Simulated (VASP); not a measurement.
Level of theory: LDA (Ceperley-Alder, Perdew-Zunger), VASP's LDA PAW potentials (set 64) (plane waves; VASP 6.6.1).

The input files of a VASP run:

File KPOINTS:
```
Automatic mesh
0
Gamma
9 9 9
0 0 0
```

**INCAR**
```
SYSTEM  =  Be2C
ISMEAR  =  0   ! Gaussian
LWAVE  =  .FALSE.
LCHARG  =  .FALSE.
EDIFF  =  1E-7
LREAL  =  .FALSE.
ENCUT  =  520   ! plane-wave cut-off (eV)
ISIF  =  2
LASPH  =  .TRUE.   ! aspherical one-centre terms
ALGO  =  Normal
PREC  =  Accurate
NELM  =  100   ! most electronic steps
SIGMA  =  0.05
```

POSCAR:
```
Be2C
4.2721340
  0.0000000000   0.5000000334   0.5000000334
  0.5000000334   0.0000000000   0.5000000334
  0.5000000334   0.5000000334   0.0000000000
Be C
2 1
Cart
  0.2500000167   0.2500000167   0.2500000167
  0.7500000501   0.7500000501   0.7500000501
  0.0000000000   0.0000000000   0.0000000000
```

POTCAR, in this order: Be C (LDA.64 set). Program: vasp_std.

Output

**OUTCAR**
```
 ion  position               nearest neighbor table
   1  0.250  0.250  0.250-   3 1.85   3 1.85   3 1.85   3 1.85   2 2.14   2 2.14   2 2.14   2 2.14
                             2 2.14   2 2.14
   2  0.750  0.750  0.750-   3 1.85   3 1.85   3 1.85   3 1.85   1 2.14   1 2.14   1 2.14   1 2.14
                             1 2.14   1 2.14
   3  0.000  0.000  0.000-   2 1.85   2 1.85   2 1.85   1 1.85   2 1.85   1 1.85   1 1.85   1 1.85
  LATTYP: Found a face centered cubic cell.
 ALAT       =     4.2721342852
 Subroutine PRICEL returns:
 Original cell was already a primitive cell.
 Subroutine GETGRP returns: Found 48 space group operations
The static configuration has the point symmetry O_h .
The dynamic configuration has the point symmetry O_h .
 Subroutine INISYM returns: Found 48 space group operations
 Subroutine IBZKPT returns following result:
 Found     35 irreducible k-points:

 Following reciprocal coordinates:
            Coordinates               Weight
  0.000000  0.000000  0.000000      1.000000
  0.111111  0.000000  0.000000      8.000000
  0.222222  0.000000  0.000000      8.000000
  0.333333  0.000000  0.000000      8.000000
  0.444444  0.000000  0.000000      8.000000
  0.111111  0.111111  0.000000      6.000000
  0.222222  0.111111  0.000000     24.000000
  0.333333  0.111111  0.000000     24.000000
  0.444444  0.111111  0.000000     24.000000
 -0.444444  0.111111  0.000000     24.000000
 -0.333333  0.111111  0.000000     24.000000
 -0.222222  0.111111  0.000000     24.000000
 -0.111111  0.111111  0.000000     12.000000
  0.222222  0.222222  0.000000      6.000000
  0.333333  0.222222  0.000000     24.000000
  0.444444  0.222222  0.000000     24.000000
 -0.444444  0.222222  0.000000     24.000000
 -0.333333  0.222222  0.000000     24.000000
 -0.222222  0.222222  0.000000     12.000000
  0.333333  0.333333  0.000000      6.000000
  0.444444  0.333333  0.000000     24.000000
...
```

File OSZICAR:
```
       N       E                     dE             d eps       ncg     rms          rms(c)
DAV:   1    -0.969561965021E+00   -0.96956E+00   -0.42263E+03   568   0.916E+02
DAV:   2    -0.203998796874E+02   -0.19430E+02   -0.18838E+02   880   0.108E+02
DAV:   3    -0.206679109473E+02   -0.26803E+00   -0.26803E+00   688   0.144E+01
DAV:   4    -0.206689711617E+02   -0.10602E-02   -0.10602E-02   816   0.715E-01
DAV:   5    -0.206689720457E+02   -0.88399E-06   -0.88399E-06   672   0.153E-02    0.561E+00
DAV:   6    -0.195276142368E+02    0.11414E+01   -0.45481E+00   576   0.120E+01    0.221E+00
DAV:   7    -0.194517664437E+02    0.75848E-01   -0.16116E-01   808   0.297E+00    0.127E+00
DAV:   8    -0.194305759732E+02    0.21190E-01   -0.15047E-02   560   0.113E+00    0.141E-01
DAV:   9    -0.194305798226E+02   -0.38494E-05   -0.82115E-05   832   0.910E-02    0.101E-01
DAV:  10    -0.194305848091E+02   -0.49864E-05   -0.25707E-05   648   0.406E-02    0.684E-03
DAV:  11    -0.194305843285E+02    0.48052E-06   -0.11264E-06   664   0.766E-03    0.367E-03
DAV:  12    -0.194305842410E+02    0.87550E-07   -0.11208E-06   632   0.651E-03    0.919E-04
DAV:  13    -0.194305842328E+02    0.81810E-08   -0.34193E-08   336   0.139E-03
   1 F= -.19430584E+02 E0= -.19430584E+02  d E =-.784654E-16
```

### OUTCAR
```
------------------------ aborting loop because EDIFF is reached ----------------------------------------
  FORCE on cell =-STRESS in cart. coord.  units (eV):
  Direction    XX          YY          ZZ          XY          YZ          ZX
  --------------------------------------------------------------------------------------
  Total        0.0067484      0.0067484      0.0067484      0.0000000      0.0000000     -0.0000000
  in kB        0.5546700      0.5546700      0.5546700      0.0000000      0.0000000     -0.0000000
  external PRESSURE =       0.5546700 kB  Pullay stress =       0.0000000 kB
  volume of cell :       19.49
      direct lattice vectors                 reciprocal lattice vectors
     0.000000000  2.136067143  2.136067143    -0.234075039  0.234075039  0.234075039
     2.136067143  0.000000000  2.136067143     0.234075039 -0.234075039  0.234075039
     2.136067143  2.136067143  0.000000000     0.234075039  0.234075039 -0.234075039
  FREE ENERGIE OF THE ION-ELECTRON SYSTEM (eV)
  ---------------------------------------------------
  free  energy   TOTEN  =       -19.4305842328 eV

  energy  without entropy=      -19.4305842328  energy(sigma->0) =      -19.43058423
```
(Selected blocks of OUTCAR.)

File OUTCAR:
```
 val. band max:        7.9188282268   @ k =   0.0000   0.0000   0.0000

 cond. band min:       9.2593712876   @ k =   0.4444   0.4444   0.0000


 Fermi energy:         8.1835102533

 k-point     1 :       0.0000    0.0000    0.0000
  band No.  band energies     occupation
      1      -7.2365      2.00000
      2       7.9188      2.00000
      3       7.9188      2.00000
      4       7.9188      2.00000
      5      12.0145      0.00000
      6      12.0145      0.00000
      7      12.0145      0.00000
      8      15.2349      0.00000

 k-point     2 :       0.1111    0.0000    0.0000
  band No.  band energies     occupation
      1      -7.0371      2.00000
      2       6.3171      2.00000
      3       7.5338      2.00000
      4       7.5338      2.00000
      5      12.5677      0.00000
      6      12.5677      0.00000
      7      13.0763      0.00000
      8      15.6047      0.00000

 k-point     3 :       0.2222    0.0000    0.0000
  band No.  band energies     occupation
      1      -6.4472      2.00000
      2       3.6538      2.00000
      3       6.8536      2.00000
      4       6.8536      2.00000
      5      13.3453      0.00000
      6      13.3453      0.00000
      7      14.2348      0.00000
      8      16.5175      0.00000

 k-point     4 :       0.3333    0.0000    0.0000
  band No.  band energies     occupation
      1      -5.5139      2.00000
      2       1.1474      2.00000
      3       6.3204      2.00000
      4       6.3204      2.00000
      5      13.3012      0.00000
      6      13.3012      0.00000
      7      14.9830      0.00000
      8      17.3542      0.00000

 k-point     5 :       0.4444    0.0000    0.0000
  band No.  band energies     occupation
      1      -4.4917      2.00000
      2      -0.6979      2.00000
      3       6.0474      2.00000
      4       6.0474      2.00000
      5      12.9718      0.00000
      6      12.9718      0.00000
      7      15.4190      0.00000
...
```

The compound is Be2C in the antifluorite structure. It was relaxed first.
